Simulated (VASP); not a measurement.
OSZICAR of a VASP run on IrO2 (rutile):

### OSZICAR
```
       N       E                     dE             d eps       ncg     rms          rms(c)
DAV:   1     0.489841385747E+03    0.48984E+03   -0.21941E+04  3008   0.169E+03
DAV:   2     0.949981047614E+01   -0.48034E+03   -0.47094E+03  3042   0.488E+02
DAV:   3    -0.502742640413E+02   -0.59774E+02   -0.58417E+02  4430   0.167E+02
DAV:   4    -0.524043327965E+02   -0.21301E+01   -0.21238E+01  3661   0.310E+01
DAV:   5    -0.524607536511E+02   -0.56421E-01   -0.56340E-01  4010   0.526E+00    0.599E+01
DAV:   6    -0.458650047707E+02    0.65957E+01   -0.41910E+01  4533   0.598E+01    0.255E+01
DAV:   7    -0.454357806062E+02    0.42922E+00   -0.45489E+00  4582   0.254E+01    0.169E+01
DAV:   8    -0.452990710240E+02    0.13671E+00   -0.40672E-01  4769   0.742E+00    0.710E-01
DAV:   9    -0.452967662762E+02    0.23047E-02   -0.29667E-02  3621   0.123E+00    0.258E-01
DAV:  10    -0.452962172491E+02    0.54903E-03   -0.34661E-03  3796   0.739E-01    0.154E-01
DAV:  11    -0.452961859068E+02    0.31342E-04   -0.95640E-04  4369   0.264E-01    0.741E-02
DAV:  12    -0.452961614128E+02    0.24494E-04   -0.12265E-04  4358   0.103E-01    0.145E-02
DAV:  13    -0.452961621595E+02   -0.74670E-06   -0.73416E-06  3511   0.219E-02    0.437E-03
DAV:  14    -0.452961620440E+02    0.11551E-06   -0.27144E-07  3138   0.448E-03    0.107E-03
DAV:  15    -0.452961620066E+02    0.37323E-07   -0.45042E-08  2074   0.238E-03
   1 F= -.45296162E+02 E0= -.45296331E+02  d E =-.452962E+02
       N       E                     dE             d eps       ncg     rms          rms(c)
DAV:   1    -0.453417725229E+02   -0.45610E-01   -0.51643E+00  3002   0.178E+01    0.218E+00
DAV:   2    -0.453116824393E+02    0.30090E-01   -0.16542E-01  4046   0.374E+00    0.135E+00
DAV:   3    -0.452940565407E+02    0.17626E-01   -0.29688E-02  3982   0.143E+00    0.346E-01
DAV:   4    -0.452939098656E+02    0.14668E-03   -0.53571E-03  3482   0.561E-01    0.915E-02
DAV:   5    -0.452938761825E+02    0.33683E-04   -0.24907E-04  3798   0.140E-01    0.269E-02
DAV:   6    -0.452938753994E+02    0.78311E-06   -0.31879E-05  3644   0.423E-02    0.122E-02
DAV:   7    -0.452938758676E+02   -0.46819E-06   -0.17201E-06  3806   0.118E-02    0.249E-03
DAV:   8    -0.452938759365E+02   -0.68886E-07   -0.20232E-07  2174   0.358E-03
   2 F= -.45293876E+02 E0= -.45293601E+02  d E =0.228607E-02
       N       E                     dE             d eps       ncg     rms          rms(c)
DAV:   1    -0.453187400463E+02   -0.24864E-01   -0.14355E+00  3000   0.940E+00    0.114E+00
DAV:   2    -0.453105743380E+02    0.81657E-02   -0.45842E-02  4028   0.199E+00    0.706E-01
DAV:   3    -0.453057402867E+02    0.48341E-02   -0.79815E-03  3964   0.737E-01    0.188E-01
DAV:   4    -0.453056635827E+02    0.76704E-04   -0.14557E-03  3656   0.296E-01    0.518E-02
DAV:   5    -0.453056539611E+02    0.96216E-05   -0.69601E-05  3806   0.797E-02    0.182E-02
DAV:   6    -0.453056530049E+02    0.95618E-06   -0.76283E-06  3804   0.213E-02    0.651E-03
DAV:   7    -0.453056531611E+02   -0.15614E-06   -0.40892E-07  3040   0.555E-03    0.270E-03
DAV:   8    -0.453056531983E+02   -0.37226E-07   -0.50400E-08  1726   0.194E-03
   3 F= -.45305653E+02 E0= -.45305603E+02  d E =-.949119E-02
       N       E                     dE             d eps       ncg     rms          rms(c)
DAV:   1    -0.453121002466E+02   -0.64471E-02   -0.19570E+00  3002   0.109E+01    0.606E-01
DAV:   2    -0.453115799661E+02    0.52028E-03   -0.40867E-02  3998   0.184E+00    0.410E-01
DAV:   3    -0.453104770568E+02    0.11029E-02   -0.12934E-03  4021   0.286E-01    0.215E-01
DAV:   4    -0.453102423406E+02    0.23472E-03   -0.40311E-04  3886   0.156E-01    0.413E-02
DAV:   5    -0.453102421058E+02    0.23472E-06   -0.28460E-05  3632   0.507E-02    0.218E-02
DAV:   6    -0.453102422905E+02   -0.18464E-06   -0.20076E-06  4103   0.136E-02    0.744E-03
DAV:   7    -0.453102423291E+02   -0.38598E-07   -0.23120E-07  1835   0.384E-03
   4 F= -.45310242E+02 E0= -.45310219E+02  d E =-.458913E-02
```

Question: Which electronic solver shows in the log?

Answer: It is blocked Davidson (ALGO = Normal, or the opening steps of other solvers). The INCAR had ALGO = Normal.

Question: Can the final energy be trusted as converged?

Answer: Self-consistency was reached. It stopped with EDIFF = 1E-7, NELM = 100, NSW = 30 and EDIFFG = -0.01 after 4 ionic steps (PBEsol GGA, plane waves, VASP's PBE PAW potentials (set 64)).

The compound is IrO2 in the rutile structure. This cell is one point of a volume scan, at 0.94 of the reference volume. Symmetry was kept, so distortions that lower it aren't found.
